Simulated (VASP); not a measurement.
Here is the system:

```xyz
8
Lattice="4.9668 0.0000 0.0000 0.0000 7.0241 0.0000 0.0000 0.0000 25.2254" Properties=species:S:1:pos:R:3 pbc="T T T"
Rb     0.0000     0.0000     8.8876
Rb     2.4834     3.5120    11.3710
Rb     0.0000     0.0000    13.8544
Rb     2.4834     3.5120    16.3378
Br     2.4834     0.0000    11.3710
Br     0.0000     3.5120     8.8876
Br     2.4834     0.0000    16.3378
Br     0.0000     3.5120    13.8544
```

The numbers are results of PBE GGA, VASP's PBE PAW potentials (set 64) (plane waves; VASP), not measurements. Run with PREC = Normal, EDIFF = 1E-5, 400 eV cut-off, 4×3×1 Γ-centred mesh, Gaussian smearing of 0.050 eV, potentials Rb_sv Br.

Question: The ions are relaxed. Predict the relaxed structure.

Answer: 
```xyz
8
Lattice="4.9668 0.0000 0.0000 0.0000 7.0241 0.0000 0.0000 0.0000 25.2254" Properties=species:S:1:pos:R:3 pbc="T T T"
Rb     0.0000     0.0000     9.0069
Rb     2.4834     3.5120    11.2689
Rb     0.0000     0.0000    13.9564
Rb     2.4834     3.5120    16.2185
Br     2.4834     0.0000    11.3068
Br     0.0000     3.5120     8.9437
Br     2.4834     0.0000    16.2817
Br     0.0000     3.5120    13.9186
```

Question: How much energy does the relaxation gain?

Answer: The energy (σ→0) changes by -6.4 meV/atom, in 8 ionic steps.

The cell is a thin slab with vacuum, built from RbBr (rock salt): (110) face.
